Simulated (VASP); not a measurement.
All values below come from PBE GGA, VASP's PBE PAW potentials (set 64) (plane waves; VASP).

Input for VASP

**INCAR**
```
ISMEAR = 0   ! Gaussian
SIGMA = 0.05   ! width (eV)
LMAXMIX = 4   ! l cut-off of mixed one-centre charges
NSW = 60
LWAVE = .TRUE.
ALGO = Fast
LCHARG = .FALSE.
EDIFF = 1E-5   ! SCF stop (eV)
ISYM = 0
NELMIN = 4
PREC = Normal
EDIFFG = -0.03   ! ionic stop
LASPH = .TRUE.   ! aspherical one-centre terms
ENCUT = 400
NELM = 100
ISIF = 2   ! forces and stress, cell fixed
IBRION = 2   ! conjugate gradients
LREAL = Auto
SYSTEM = Ga35GeN36
GGA = PE   ! PBE
NELECT = 290.0
```

POSCAR:
```
Ga35GeN36
1.0
  4.8683178927  -8.4321738171   0.0000000000
  4.8683178927   8.4321738171   0.0000000000
  0.0000000000   0.0000000000  10.5562839806
Ga N Ge
35 36 1
Cart
  1.6227710081  -0.9369072650   2.6390709951
  1.6227710081   0.9369072650   0.0000000000
  1.6227710081  -0.9369072650   7.9172129854
  1.6004887171   0.9578274882   5.2702670025
  3.2014691344   1.8993724488   2.5947029336
  3.2455468846   3.7476374921   0.0000000000
  3.2602345997   1.8338797548   7.9022863999
  3.2339164731   3.7420975539   5.3266586715
  4.8683178927   4.6845447571   2.6390709951
  4.8683178927   6.5583592871   0.0000000000
  4.8683178927   4.6845447571   7.9172129854
  4.8683178927   6.5583592871   5.2781419903
  3.2455468846  -3.7476374921   2.6390709951
  3.2455420163  -1.8738145300   0.0000000000
  3.2455468846  -3.7476374921   7.9172129854
  3.2358443270  -1.9192808112   5.2536936366
  4.8932826269  -0.9266621738   2.6806944229
  4.8683178927   0.9369156972   0.0000000000
  4.8189190710  -0.9258105242   7.9540121914
  6.5344510083   1.8690081909   2.6280713472
  6.4910889008   3.7476374921   0.0000000000
  6.4429509735   1.8943468732   7.9468550309
  6.4787087684   3.7219277942   5.2540208814
  4.8683178927  -6.5583592871   2.6390709951
  4.8683178927  -4.6845447571   0.0000000000
  4.8683178927  -6.5583592871   7.9172129854
  4.8683178927  -4.6845447571   5.2781419903
  6.4910889008  -3.7476374921   2.6390709951
  6.4910937691  -1.8738145300   0.0000000000
  6.4910889008  -3.7476374921   7.9172129854
  6.4693956763  -1.8785281151   5.2507906585
  8.1138647773  -0.9369072650   2.6390709951
  8.1138647773   0.9369072650   0.0000000000
  8.1138647773  -0.9369072650   7.9172129854
  8.1188255932   0.9537969091   5.2790603870
  1.6227710081  -0.9369072650   4.6289305255
  1.6227710081   0.9369072650   1.9898595303
  1.6227710081  -0.9369072650   9.9070725158
  1.6227710081   0.9369072650   7.2680015206
  3.2502983628   1.8680384909   4.5817439361
  3.2455468846   3.7476374921   1.9898595303
  3.2455420163   1.8738145300   9.9070725158
  3.2455468846   3.7476374921   7.2680015206
  4.8683178927   4.6845447571   4.6289305255
  4.8683178927   6.5583592871   1.9898595303
  4.8683178927   4.6845447571   9.9070725158
  4.8683178927   6.5583592871   7.2680015206
  3.2455468846  -3.7476374921   4.6289305255
  3.2455420163  -1.8738145300   1.9898595303
  3.2455468846  -3.7476374921   9.9070725158
  3.2455420163  -1.8738145300   7.2680015206
  4.8492389549  -0.9093340566   4.5998057380
  4.8683178927   0.9369156972   1.9898595303
  4.8683178927  -0.9369156972   9.9070725158
  4.8923284365   0.9345715528   7.2884173739
  6.4641281563   1.8310381122   4.6356232095
  6.4910889008   3.7476374921   1.9898595303
  6.4910937691   1.8738145300   9.9070725158
  6.4910889008   3.7476374921   7.2680015206
  4.8683178927  -6.5583592871   4.6289305255
  4.8683178927  -4.6845447571   1.9898595303
  4.8683178927  -6.5583592871   9.9070725158
  4.8683178927  -4.6845447571   7.2680015206
  6.4910889008  -3.7476374921   4.6289305255
  6.4910937691  -1.8738145300   1.9898595303
  6.4910889008  -3.7476374921   9.9070725158
  6.4910937691  -1.8738145300   7.2680015206
  8.1138647773  -0.9369072650   4.6289305255
  8.1138647773   0.9369072650   1.9898595303
  8.1138647773  -0.9369072650   9.9070725158
  8.1138647773   0.9369072650   7.2680015206
  4.8438107804   0.9742364985   5.2706681412
```

### KPOINTS
```
Automatic mesh
0
Gamma
1 1 1
0 0 0
```

POTCAR, in this order: Ga N Ge (PBE.64 set). Program: vasp_gam.

Output of the run:

**OSZICAR**
```
...
RMM:  14    -0.429007495472E+03    0.18413E-03   -0.26898E-03   372   0.110E-01    0.569E-02
RMM:  15    -0.429007478468E+03    0.17004E-04   -0.11495E-03   385   0.551E-02    0.242E-02
RMM:  16    -0.429007496832E+03   -0.18365E-04   -0.21069E-04   369   0.240E-02    0.703E-03
RMM:  17    -0.429007497312E+03   -0.47921E-06   -0.29582E-05   252   0.932E-03
   1 F= -.42900750E+03 E0= -.42900750E+03  d E =-.429007E+03
       N       E                     dE             d eps       ncg     rms          rms(c)
DAV:   1    -0.429280788495E+03   -0.27329E+00   -0.96722E+01   392   0.240E+01    0.244E+00
RMM:   2    -0.429450615412E+03   -0.16983E+00   -0.23776E+00   364   0.332E+00    0.113E+00
RMM:   3    -0.429451054576E+03   -0.43916E-03   -0.31512E-01   386   0.116E+00    0.690E-01
RMM:   4    -0.429445480769E+03    0.55738E-02   -0.65815E-02   367   0.515E-01    0.272E-01
RMM:   5    -0.429446841725E+03   -0.13610E-02   -0.19834E-02   423   0.248E-01    0.139E-01
RMM:   6    -0.429446917544E+03   -0.75819E-04   -0.30906E-03   367   0.111E-01    0.684E-02
RMM:   7    -0.429446944967E+03   -0.27422E-04   -0.62480E-04   386   0.513E-02    0.273E-02
RMM:   8    -0.429446957245E+03   -0.12278E-04   -0.23579E-04   403   0.283E-02    0.153E-02
RMM:   9    -0.429446957364E+03   -0.11939E-06   -0.40261E-05   265   0.131E-02
   2 F= -.42944696E+03 E0= -.42944696E+03  d E =-.439460E+00
       N       E                     dE             d eps       ncg     rms          rms(c)
DAV:   1    -0.429486457193E+03   -0.39500E-01   -0.54010E+00   392   0.567E+00    0.561E-01
RMM:   2    -0.429494644759E+03   -0.81876E-02   -0.12885E-01   364   0.772E-01    0.261E-01
RMM:   3    -0.429494583489E+03    0.61270E-04   -0.17786E-02   389   0.270E-01    0.161E-01
RMM:   4    -0.429494180248E+03    0.40324E-03   -0.39920E-03   366   0.125E-01    0.518E-02
RMM:   5    -0.429494233123E+03   -0.52875E-04   -0.97845E-04   419   0.564E-02    0.306E-02
RMM:   6    -0.429494234561E+03   -0.14374E-05   -0.25286E-04   366   0.284E-02    0.178E-02
RMM:   7    -0.429494230683E+03    0.38780E-05   -0.42668E-05   277   0.137E-02
   3 F= -.42949423E+03 E0= -.42949423E+03  d E =-.486733E+00
       N       E                     dE             d eps       ncg     rms          rms(c)
DAV:   1    -0.429523926103E+03   -0.29692E-01   -0.10196E+01   364   0.798E+00    0.612E-01
RMM:   2    -0.429538119282E+03   -0.14193E-01   -0.19095E-01   365   0.908E-01    0.267E-01
RMM:   3    -0.429538697338E+03   -0.57806E-03   -0.25800E-02   377   0.330E-01    0.182E-01
RMM:   4    -0.429538167087E+03    0.53025E-03   -0.58201E-03   366   0.156E-01    0.587E-02
RMM:   5    -0.429538270589E+03   -0.10350E-03   -0.13230E-03   418   0.700E-02    0.319E-02
RMM:   6    -0.429538276485E+03   -0.58962E-05   -0.18828E-04   373   0.287E-02    0.136E-02
RMM:   7    -0.429538278376E+03   -0.18906E-05   -0.36185E-05   260   0.129E-02
   4 F= -.42953828E+03 E0= -.42953828E+03  d E =-.440477E-01
       N       E                     dE             d eps       ncg     rms          rms(c)
DAV:   1    -0.429538342860E+03   -0.66375E-04   -0.23932E-02   416   0.386E-01    0.304E-02
RMM:   2    -0.429538378787E+03   -0.35927E-04   -0.47100E-04   364   0.450E-02    0.128E-02
RMM:   3    -0.429538381437E+03   -0.26499E-05   -0.70041E-05   286   0.170E-02    0.902E-03
RMM:   4    -0.429538380440E+03    0.99717E-06   -0.13461E-05   222   0.778E-03
   5 F= -.42953838E+03 E0= -.42953838E+03  d E =-.441498E-01
       N       E                     dE             d eps       ncg     rms          rms(c)
DAV:   1    -0.429547263694E+03   -0.88823E-02   -0.22331E+00   376   0.380E+00    0.260E-01
RMM:   2    -0.429550200639E+03   -0.29369E-02   -0.39677E-02   364   0.426E-01    0.116E-01
RMM:   3    -0.429550538267E+03   -0.33763E-03   -0.66033E-03   400   0.161E-01    0.895E-02
RMM:   4    -0.429550364641E+03    0.17363E-03   -0.11864E-03   367   0.744E-02    0.261E-02
RMM:   5    -0.429550372619E+03   -0.79776E-05   -0.24698E-04   405   0.328E-02    0.168E-02
RMM:   6    -0.429550374616E+03   -0.19975E-05   -0.12421E-04   361   0.192E-02    0.123E-02
RMM:   7    -0.429550371075E+03    0.35408E-05   -0.24904E-05   243   0.105E-02
   6 F= -.42955037E+03 E0= -.42955037E+03  d E =-.119906E-01
       N       E                     dE             d eps       ncg     rms          rms(c)
DAV:   1    -0.429550923912E+03   -0.54930E-03   -0.41849E-01   392   0.164E+00    0.113E-01
RMM:   2    -0.429551472256E+03   -0.54834E-03   -0.74971E-03   364   0.185E-01    0.498E-02
RMM:   3    -0.429551538280E+03   -0.66025E-04   -0.12634E-03   400   0.706E-02    0.388E-02
RMM:   4    -0.429551506096E+03    0.32184E-04   -0.22180E-04   368   0.322E-02    0.117E-02
RMM:   5    -0.429551507208E+03   -0.11123E-05   -0.44746E-05   274   0.144E-02
   7 F= -.42955151E+03 E0= -.42955151E+03  d E =-.131268E-01
       N       E                     dE             d eps       ncg     rms          rms(c)
DAV:   1    -0.429554805000E+03   -0.32989E-02   -0.10379E+00   376   0.259E+00    0.182E-01
RMM:   2    -0.429556072006E+03   -0.12670E-02   -0.17208E-02   364   0.288E-01    0.807E-02
RMM:   3    -0.429556202610E+03   -0.13060E-03   -0.28402E-03   394   0.109E-01    0.581E-02
RMM:   4    -0.429556138267E+03    0.64344E-04   -0.47433E-04   368   0.475E-02    0.186E-02
RMM:   5    -0.429556145707E+03   -0.74404E-05   -0.13077E-04   387   0.225E-02    0.908E-03
RMM:   6    -0.429556146344E+03   -0.63714E-06   -0.24603E-05   234   0.102E-02
   8 F= -.42955615E+03 E0= -.42955615E+03  d E =-.463914E-02
       N       E                     dE             d eps       ncg     rms          rms(c)
DAV:   1    -0.429556148790E+03   -0.30827E-05   -0.54249E-02   432   0.592E-01    0.417E-02
RMM:   2    -0.429556216754E+03   -0.67964E-04   -0.89366E-04   364   0.656E-02    0.183E-02
RMM:   3    -0.429556225466E+03   -0.87124E-05   -0.15721E-04   363   0.252E-02    0.133E-02
RMM:   4    -0.429556222376E+03    0.30906E-05   -0.23111E-05   225   0.107E-02
   9 F= -.42955622E+03 E0= -.42955622E+03  d E =-.471517E-02
       N       E                     dE             d eps       ncg     rms          rms(c)
DAV:   1    -0.429556970437E+03   -0.74497E-03   -0.50059E-01   376   0.180E+00    0.134E-01
RMM:   2    -0.429557665598E+03   -0.69516E-03   -0.91818E-03   364   0.214E-01    0.634E-02
RMM:   3    -0.429557753108E+03   -0.87510E-04   -0.15999E-03   404   0.801E-02    0.466E-02
RMM:   4    -0.429557712470E+03    0.40639E-04   -0.28987E-04   367   0.371E-02    0.147E-02
RMM:   5    -0.429557712346E+03    0.12384E-06   -0.51880E-05   302   0.159E-02
  10 F= -.42955771E+03 E0= -.42955771E+03  d E =-.148997E-02
       N       E                     dE             d eps       ncg     rms          rms(c)
DAV:   1    -0.429557718786E+03   -0.63161E-05   -0.88773E-03   416   0.239E-01    0.173E-02
RMM:   2    -0.429557726475E+03   -0.76886E-05   -0.13601E-04   360   0.255E-02    0.737E-03
RMM:   3    -0.429557727196E+03   -0.72154E-06   -0.22035E-05   235   0.983E-03    0.465E-03
RMM:   4    -0.429557726900E+03    0.29644E-06   -0.38608E-06   217   0.412E-03
  11 F= -.42955773E+03 E0= -.42955773E+03  d E =-.150452E-02
       N       E                     dE             d eps       ncg     rms          rms(c)
DAV:   1    -0.429558216405E+03   -0.48921E-03   -0.14415E-01   376   0.975E-01    0.745E-02
RMM:   2    -0.429558408009E+03   -0.19160E-03   -0.26743E-03   364   0.115E-01    0.339E-02
RMM:   3    -0.429558421677E+03   -0.13668E-04   -0.41931E-04   390   0.426E-02    0.235E-02
RMM:   4    -0.429558410870E+03    0.10807E-04   -0.80132E-05   360   0.193E-02    0.730E-03
RMM:   5    -0.429558411697E+03   -0.82713E-06   -0.16277E-05   221   0.884E-03
  12 F= -.42955841E+03 E0= -.42955841E+03  d E =-.684797E-03
```

### OUTCAR
```
------------------------ aborting loop because EDIFF is reached ----------------------------------------
  FORCE on cell =-STRESS in cart. coord.  units (eV):
  Direction    XX          YY          ZZ          XY          YZ          ZX
  --------------------------------------------------------------------------------------
  Total        9.1134082      9.4154453      3.2674928     -0.0047567     -0.0154887     -0.0046036
  in kB       16.8473603     17.4057166      6.0403997     -0.0087933     -0.0286330     -0.0085104
  external PRESSURE =      13.4311589 kB  Pullay stress =       0.0000000 kB
  volume of cell :      866.68
      direct lattice vectors                 reciprocal lattice vectors
     4.868317893 -8.432173817  0.000000000     0.102704879 -0.059296690  0.000000000
     4.868317893  8.432173817  0.000000000     0.102704879  0.059296690  0.000000000
     0.000000000  0.000000000 10.556283981     0.000000000  0.000000000  0.094730305
  FREE ENERGIE OF THE ION-ELECTRON SYSTEM (eV)
  ---------------------------------------------------
  free  energy   TOTEN  =      -429.5584116966 eV

  energy  without entropy=     -429.5584116966  energy(sigma->0) =     -429.55841170

 reached required accuracy - stopping structural energy minimisation
```
(Selected blocks of OUTCAR.)

### CONTCAR
```
Ga35GeN36
   1.00000000000000
     4.8683178927000004   -8.4321738171000007    0.0000000000000000
     4.8683178927000004    8.4321738171000007    0.0000000000000000
     0.0000000000000000    0.0000000000000000   10.5562839805999999
  Ga              N               Ge
    35    36     1
Direct
     0.2220433748296188    0.1108620609761522    0.2495673931083458
     0.1111368533921050    0.2220097347952383    0.9998098510665516
     0.2216988438795196    0.1102306034109420    0.7506780774284545
     0.1101422074209328    0.2196930782342223    0.5006544622809431
     0.2224663232144241    0.4447085034109525    0.2482488448237899
     0.1110573200653122    0.5556712161773490    0.9997469899339571
     0.2196109337019455    0.4428468651091603    0.7499756496547296
     0.1099875119195065    0.5567711524875021    0.5009463741488722
     0.2220502621530973    0.7777282041313704    0.2497606516676746
     0.1110102073243808    0.8887464379193403    0.0000383280345847
     0.2219055909593089    0.7777346681960310    0.7507809032200659
     0.1107850184002069    0.8884701612815166    0.5001307260191178
     0.5560342745625483    0.1113539771312050    0.2496300745880696
     0.4442203848142556    0.2221366980582694    0.9999441448745395
     0.5555965407232673    0.1109183049935969    0.7506428464940413
     0.4424812625118961    0.2193347469586084    0.5008479600707446
     0.5550830968673163    0.4446087731282790    0.2483527146125696
     0.4444092540314744    0.5555085969499201    0.9994137669623742
     0.5560752756902043    0.4428036614493983    0.7498898416304673
     0.5553101150017051    0.7771674638663676    0.2483185113165295
     0.4442360654313066    0.8887311070494855    0.0000405987435729
     0.5561972291249144    0.7794595159293248    0.7499679762166951
     0.4427637756348060    0.8889635754641446    0.5007765892107578
     0.8885326960168055    0.1111824688518581    0.2495255736440264
     0.7777526274533221    0.2222515536832231    0.9997340888922142
     0.8886010323544561    0.1110435813111418    0.7505977881638205
     0.7775804736936799    0.2219861867279838    0.5006228167314584
     0.8884992734855591    0.4441018255768748    0.2496096498637886
     0.7776225528911325    0.5555751323710040    0.0000382541759707
     0.8884389613520736    0.4440338699252149    0.7506813266484802
     0.7791785256366016    0.5565452812267588    0.5008812072481100
     0.8891761936400748    0.7779587918532260    0.2498103743972510
     0.7777120703235270    0.8887023631716752    0.9997987574920111
     0.8887991494115494    0.7774785741158471    0.7507842519063826
     0.7793323656664500    0.8888415918191460    0.5010278309317697
     0.2217828144118938    0.1105390461626180    0.4379989447164078
     0.1111979036312106    0.2226579063466113    0.1888400499849219
     0.2221856824314258    0.1110263225974470    0.9385823234235861
     0.1109023394647200    0.2217103050641951    0.6882141107029442
     0.2287127006697952    0.4476127028027840    0.4401329503710243
     0.1110880669729473    0.5552640330975684    0.1887714816227947
     0.2226097789030586    0.4445630391673934    0.9374394915350890
     0.1108632699238741    0.5554003895062682    0.6885170967347594
     0.2219414667523582    0.7774281109126105    0.4381926732606481
     0.1111496798617959    0.8888438071543108    0.1883696199733449
     0.2222692044856553    0.7777257770185617    0.9386442712470239
     0.1106443373094418    0.8883376020905182    0.6883434484274713
     0.5556338766821961    0.1108008612380614    0.4381327486011957
     0.4446589958550209    0.2226630602421535    0.1889155455251566
     0.5553213873597371    0.1109544465211203    0.9386731711145616
     0.4439454884316729    0.2215774793388317    0.6883489457978644
     0.5514219484024870    0.4472323122274626    0.4401762424928030
     0.4442348990480230    0.5554690719656076    0.1876888723565587
     0.5551358503720781    0.4445872454021245    0.9373534787735063
     0.4439149434385197    0.5549986557255000    0.6818960175354370
     0.5516363710210929    0.7699948277321005    0.4401071985681280
     0.4447261621946095    0.8886513172999873    0.1889921095744089
     0.5551313252690802    0.7771197203596510    0.9374372920325618
     0.4441227124175562    0.8885310278974663    0.6883105740092114
     0.8882943128245367    0.1106452506983299    0.4380818092614691
     0.7778117893321276    0.2222856946028885    0.1881090090345502
     0.8889272259477061    0.1109899433246167    0.9385289821216763
     0.7775782061715882    0.2220203839174353    0.6886194103462931
     0.8882471171923725    0.4438690861653220    0.4381535787850024
     0.7771197864196512    0.5554300611874224    0.1890106562833120
     0.8888235910942942    0.4446078251129824    0.9385887740220654
     0.7773569333266142    0.5553076364915266    0.6883847709388168
     0.8885234815344000    0.7773795359884471    0.4382543637162652
     0.7772853528422884    0.8885969919679422    0.1887639384053307
     0.8886934185919357    0.7776157303940899    0.9387432959420422
     0.7774649089976038    0.8884968557347708    0.6885567980294846
     0.4437450268353320    0.5547166088009440    0.4998047585294886
```

File OUTCAR:
```
 val. band max:        4.1954628983   @ k =   0.0000   0.0000   0.0000

 cond. band min:       6.2457796352   @ k =   0.0000   0.0000   0.0000


 Fermi energy:         4.4270541550

 k-point     1 :       0.0000    0.0000    0.0000
  band No.  band energies     occupation
      1     -13.0011      2.00000
      2     -12.2630      2.00000
      3     -11.9708      2.00000
      4     -11.7903      2.00000
      5     -11.6340      2.00000
      6     -11.6315      2.00000
      7     -11.5178      2.00000
      8     -11.5155      2.00000
      9     -11.4909      2.00000
     10     -11.1003      2.00000
     11     -11.0719      2.00000
     12     -11.0232      2.00000
     13     -11.0216      2.00000
     14     -10.8633      2.00000
     15     -10.8608      2.00000
     16     -10.8496      2.00000
     17     -10.8466      2.00000
     18     -10.8439      2.00000
     19     -10.8417      2.00000
     20     -10.8359      2.00000
     21     -10.8049      2.00000
     22     -10.6672      2.00000
     23     -10.3238      2.00000
     24     -10.3233      2.00000
     25     -10.2626      2.00000
     26     -10.1465      2.00000
     27     -10.0952      2.00000
     28     -10.0866      2.00000
     29     -10.0823      2.00000
     30     -10.0764      2.00000
     31     -10.0742      2.00000
     32     -10.0239      2.00000
     33     -10.0226      2.00000
     34      -9.9807      2.00000
     35      -9.9783      2.00000
     36      -9.9538      2.00000
     37      -4.6832      2.00000
     38      -3.9859      2.00000
     39      -3.2781      2.00000
     40      -3.2779      2.00000
     41      -3.2322      2.00000
     42      -3.1860      2.00000
     43      -3.0630      2.00000
     44      -3.0626      2.00000
     45      -3.0301      2.00000
     46      -3.0297      2.00000
     47      -2.9900      2.00000
     48      -2.8500      2.00000
     49      -2.8435      2.00000
     50      -2.8432      2.00000
     51      -2.7567      2.00000
...
```

At this cut-off the stress carries a Pulay error, which pulls relaxed volumes low. The cell is charged, with a uniform compensating background. The supercell is sampled at Γ alone, which is coarse: total energies, pressure and levels can be off, energies of defects by several tenths of an eV.

The cell is a supercell with a defect, built from GaN (wurtzite): Ge_Ga, charge -1. The run is not spin-polarised, so no state with unpaired spins was tried.
